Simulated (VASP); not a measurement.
Given:

```
CELL_PARAMETERS angstrom
      5.24060     0.00000     0.00000
      0.00000     5.57661     0.00000
      0.00000     0.00000    24.79841
ATOMIC_POSITIONS crystal
  Ga 0.00000 0.91667 0.66229
  Ga 0.50000 0.58333 0.66229
  Ga 0.00000 0.41667 0.59737
  Ga 0.50000 0.08333 0.59737
  Ga 0.00000 0.91667 0.53246
  Ga 0.50000 0.58333 0.53246
  Ga 0.00000 0.41667 0.46754
  Ga 0.50000 0.08333 0.46754
  Ga 0.00000 0.91667 0.40263
  Ga 0.50000 0.58333 0.40263
  Ga 0.00000 0.41667 0.33771
  Ga 0.50000 0.08333 0.33771
  N  0.37700 0.91667 0.66229
  N  0.87700 0.58333 0.66229
  N  0.37700 0.41667 0.59737
  N  0.87700 0.08333 0.59737
  N  0.37700 0.91667 0.53246
  N  0.87700 0.58333 0.53246
  N  0.37700 0.41667 0.46754
  N  0.87700 0.08333 0.46754
  N  0.37700 0.91667 0.40263
  N  0.87700 0.58333 0.40263
  N  0.37700 0.41667 0.33771
  N  0.87700 0.08333 0.33771
```

The numbers are results of PBE GGA, VASP's PBE PAW potentials (set 64) (plane waves; VASP 6.6.1), not measurements. Numerical set-up: PREC = Normal, LREAL = Auto, EDIFF = 1E-5, 450 eV cut-off, 4×4×1 Γ-centred mesh, Gaussian smearing of 0.050 eV, potentials Ga_d N.

Q: The ions are relaxed. Which structure does the run end with?

A: 
```
CELL_PARAMETERS angstrom
      5.24060     0.00000     0.00000
      0.00000     5.57661     0.00000
      0.00000     0.00000    24.79841
ATOMIC_POSITIONS crystal
  Ga 0.02091 0.88223 0.65390
  Ga 0.52091 0.61777 0.65390
  Ga 0.99606 0.41403 0.59988
  Ga 0.49606 0.08597 0.59988
  Ga 0.99743 0.91612 0.53171
  Ga 0.49743 0.58388 0.53171
  Ga 0.99743 0.41612 0.46829
  Ga 0.49743 0.08388 0.46829
  Ga 0.99606 0.91403 0.40012
  Ga 0.49606 0.58597 0.40012
  Ga 0.02091 0.38223 0.34610
  Ga 0.52091 0.11777 0.34610
  N  0.36962 0.91897 0.66317
  N  0.86962 0.58103 0.66317
  N  0.37230 0.41612 0.59812
  N  0.87230 0.08388 0.59812
  N  0.37466 0.91827 0.53276
  N  0.87466 0.58173 0.53276
  N  0.37466 0.41827 0.46724
  N  0.87466 0.08173 0.46724
  N  0.37230 0.91612 0.40188
  N  0.87230 0.58388 0.40188
  N  0.36962 0.41897 0.33683
  N  0.86962 0.08103 0.33683
```

Q: How much energy does the relaxation gain?

A: The energy (σ→0) changes by -66.6 meV/atom, in 16 ionic steps.

The cell is a thin slab with vacuum, built from GaN (wurtzite): (110) face.
